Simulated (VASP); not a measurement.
VASP runs on Cu (space group Fm-3m) share one base input (PBE GGA, plane waves, VASP's PBE PAW potentials (set 64)) and change the settings named in each case.

### INCAR
```
# general
SYSTEM   =  Cu
PREC     =  Accurate
ENCUT    =  300
LREAL    =  F
LASPH    =  T

# electronic loop
EDIFF    =  1E-6
NELM     =  100
ALGO     =  Normal
LMAXMIX  =  4

# smearing
ISMEAR   =  -1
SIGMA    =  0.1

# functional
GGA      =  PE

# ions
ISIF     =  2

# output
LWAVE    =  F
LCHARG   =  F
```

### KPOINTS
```
Regular mesh
0
G
 16 16 16
0 0 0
```

POSCAR:
```
Cu
1
    0.0000000000     1.7887150000     1.7887150000
    1.7887150000     0.0000000000     1.7887150000
    1.7887150000     1.7887150000     0.0000000000
Cu
1
Direct
  0.0000000000   0.0000000000   0.0000000000
```

POTCAR, in this order: Cu (PBE.64 set). Program: vasp_std.

```
change                           E(σ→0) (eV/atom)  pressure (GPa)  −TS (eV)
-------------------------------  ----------------  --------------  --------
base run                                  -3.7151            4.46   -0.0100
KPOINTS 2×2×2 Γ-centred mesh                    ?               ?         ?
KPOINTS 3×3×3 Γ-centred mesh              -4.0758            0.98   -0.0480
KPOINTS 4×4×4 Γ-centred mesh              -3.5501            6.39   -0.0130
KPOINTS 5×5×5 Γ-centred mesh              -3.8183            3.68   -0.0074
KPOINTS 6×6×6 Γ-centred mesh                    ?               ?         ?
KPOINTS 7×7×7 Γ-centred mesh              -3.7545            3.84   -0.0030
KPOINTS 9×9×9 Γ-centred mesh              -3.7281            4.37   -0.0067
KPOINTS 11×11×11 Γ-centred mesh           -3.7204            4.13   -0.0073
KPOINTS 13×13×13 Γ-centred mesh           -3.7168            4.34   -0.0091
KPOINTS 15×15×15 Γ-centred mesh           -3.7147            4.34   -0.0102
KPOINTS 17×17×17 Γ-centred mesh           -3.7142            4.34   -0.0103
KPOINTS 21×21×21 Γ-centred mesh           -3.7141            4.38   -0.0106
```

Q: Fill in the missing entries.

A: 
- KPOINTS 6×6×6 Γ-centred mesh, E(σ→0) (eV/atom): -3.6516
- KPOINTS 6×6×6 Γ-centred mesh, pressure (GPa): 5.58
- KPOINTS 6×6×6 Γ-centred mesh, −TS (eV): -0.0184
- KPOINTS 2×2×2 Γ-centred mesh, E(σ→0) (eV/atom): -1.6294
- KPOINTS 2×2×2 Γ-centred mesh, pressure (GPa): 29.27
- KPOINTS 2×2×2 Γ-centred mesh, −TS (eV): -0.0871

Energies of different potentials or functionals have different zeros.

The structure comes from a computed database's Cu entry; how it stands against other phases isn't given here. The cell was not relaxed at this level. At the 300 eV cutoff the pressures also carry a Pulay stress from the finite basis, which makes them too low and which a denser k-mesh doesn't remove.
